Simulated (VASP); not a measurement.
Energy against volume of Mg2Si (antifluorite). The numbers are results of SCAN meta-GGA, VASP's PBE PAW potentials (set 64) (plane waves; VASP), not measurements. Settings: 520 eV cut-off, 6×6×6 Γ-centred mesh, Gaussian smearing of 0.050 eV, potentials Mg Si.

| V (Å³/atom) | E (eV/atom) |
|---|---|
| 19.706 | -6.82022 |
| 20.335 | -6.83235 |
| 20.964 | -6.83627 |
| 21.593 | -6.83310 |

Task: Fit these four points and predict the energy of the run at 22.222 Å³/atom.

Result: A cubic in V^(−2/3), the third-order Birch-Murnaghan form, passes through the four points with V0 = 20.98 Å³/atom and B0 = 60 GPa, and gives -6.8238 eV/atom there. The run gave -6.8238 eV/atom, -0.0 meV/atom from the fit; all five points give B0 = 60 GPa.

The compound is Mg2Si in the antifluorite structure. It was relaxed first.
